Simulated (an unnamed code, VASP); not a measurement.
**TiB16N16 in VASP and in the unnamed code**

```xyz
33
Lattice="10.0400 0.0000 0.0000 -5.0200 8.6949 0.0000 0.0000 0.0000 12.0000" Properties=species:S:1:pos:R:3 pbc="T T T"
B     0.0096    0.0256    1.0360
B    -1.2348    2.2170    1.0139
B    -2.5105    4.3905    1.0320
B    -3.7646    6.5530    1.0299
B     2.5095    0.0305    1.0296
B     1.2593    2.2076    0.9949
B     0.0041    4.3818    0.9947
B    -1.2563    6.5531    1.0301
B     5.0095    0.0256    1.0363
B     3.7597    2.2076    0.9948
B     2.5095    4.3789    0.9830
B     1.2543    6.5473    0.9997
B     7.5296    0.0080    1.0203
B     6.2539    2.2170    1.0136
B     5.0150    4.3818    0.9944
B     3.7648    6.5473    0.9996
N     1.2551    0.7556    1.0231
N     0.0133    2.9377    0.9747
N    -1.2556    5.1041    1.0216
N    -2.5105    7.2772    1.0355
N     3.7640    0.7556    1.0232
N     2.5095    2.9305    0.9863
N     1.2552    5.1031    0.9884
N    -0.0011    7.2769    1.0262
N     6.2758    0.7569    1.0363
N     5.0058    2.9377    0.9743
N     3.7639    5.1031    0.9882
N     2.5095    7.2615    0.9832
N     8.7833    0.7569    1.0361
N     7.5295    2.9281    1.0310
N     6.2746    5.1041    1.0214
N     5.0202    7.2769    1.0259
Ti    7.5290    1.4910    2.9518
```

Alike in both runs: functional PBEsol; k mesh 1 × 1 × 1; occupations fermi-dirac, width 0.02 eV; collinear spin.

The unnamed code relaxed the structure, and its values are those at the end. VASP's run is a single point on that final structure, the one shown.

|  | VASP | unnamed code |
| --- | --- | --- |
| version | VASP 6.6.1 | unnamed code |
| potentials or method | VASP PAW PBE potentials, release 64 (B, N, Ti_sv) | scalar-relativistic, plane waves, PAW |
| plane-wave cutoff (eV) | 520 | 420 |
| valence electrons in the cell | 140 | 140 |

|  | VASP | unnamed code | unnamed code less VASP |
| --- | --- | --- | --- |
| rms of the force components (eV/Å) | 0.065 | 0.002 | -0.0625 |
| net moment per atom (μB) | 0.06 | 0.12 | +0.061 |
| size of the moment on the site where the two differ most (μB) | 0.05 | 0.02 | -0.024 |

Site moments also hang on the region over which each program counts them.

Caveats: the PAW data sets were made with another functional, which shifts forces and pressure a little (VASP).

Time and hardware:

- unnamed code: 278 s of wall time on 2 threads (processor not recorded), started by `dft run input.yaml --threads 2 --pin off --max-ram 5120MiB --backend cpu --events-out ev --progress --plain --runs-dir out`.

Each run was timed once on a host shared with other jobs, which can slow it. The unnamed code's time covers its whole relaxation, of 9 steps. The unnamed code was a development build.
